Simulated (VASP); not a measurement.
OSZICAR of a VASP run on TiN (rock salt):

### OSZICAR
```
       N       E                     dE             d eps       ncg     rms          rms(c)
DAV:   1     0.142873544608E+03    0.14287E+03   -0.89495E+03  2880   0.171E+03
DAV:   2    -0.116130636366E+02   -0.15449E+03   -0.14779E+03  3000   0.421E+02
DAV:   3    -0.240234053076E+02   -0.12410E+02   -0.12113E+02  3548   0.117E+02
DAV:   4    -0.246711337357E+02   -0.64773E+00   -0.63896E+00  3924   0.254E+01
DAV:   5    -0.246900560052E+02   -0.18922E-01   -0.18919E-01  3784   0.377E+00    0.197E+01
DAV:   6    -0.198231973032E+02    0.48669E+01   -0.30241E+01  3436   0.727E+01    0.676E+00
DAV:   7    -0.196028474127E+02    0.22035E+00   -0.29770E+00  3256   0.230E+01    0.536E+00
DAV:   8    -0.196409489459E+02   -0.38102E-01   -0.76180E-01  3084   0.129E+01    0.324E+00
DAV:   9    -0.195882845677E+02    0.52664E-01   -0.13959E-01  3108   0.606E+00    0.110E+00
DAV:  10    -0.195850904602E+02    0.31941E-02   -0.57480E-02  3204   0.373E+00    0.490E-01
DAV:  11    -0.195838451266E+02    0.12453E-02   -0.58574E-03  3200   0.119E+00    0.113E-01
DAV:  12    -0.195837762322E+02    0.68894E-04   -0.67420E-04  3860   0.413E-01    0.307E-02
DAV:  13    -0.195837752859E+02    0.94626E-06   -0.77566E-05  3580   0.128E-01    0.805E-03
DAV:  14    -0.195837753322E+02   -0.46251E-07   -0.26737E-06  3396   0.215E-02    0.175E-03
DAV:  15    -0.195837752961E+02    0.36065E-07   -0.33347E-07  3196   0.822E-03
   1 F= -.20264588E+02 E0= -.20264669E+02  d E =0.242420E-03
```

Problem. Which electronic solver shows in the log?

Solution. It is blocked Davidson (ALGO = Normal, or the opening steps of other solvers). The INCAR had ALGO = Normal.

Problem. Can the final energy be trusted as converged?

Solution. Self-consistency was reached. It stopped with EDIFF = 1E-7, NELM = 100 (PBE GGA with D4 dispersion, plane waves, VASP's PBE PAW potentials (set 64)).

The compound is TiN in the rock salt structure. This cell is one point of a volume scan, at 0.97 of the reference volume. The electron count is odd and the run is not spin-polarised, which forces a metal.
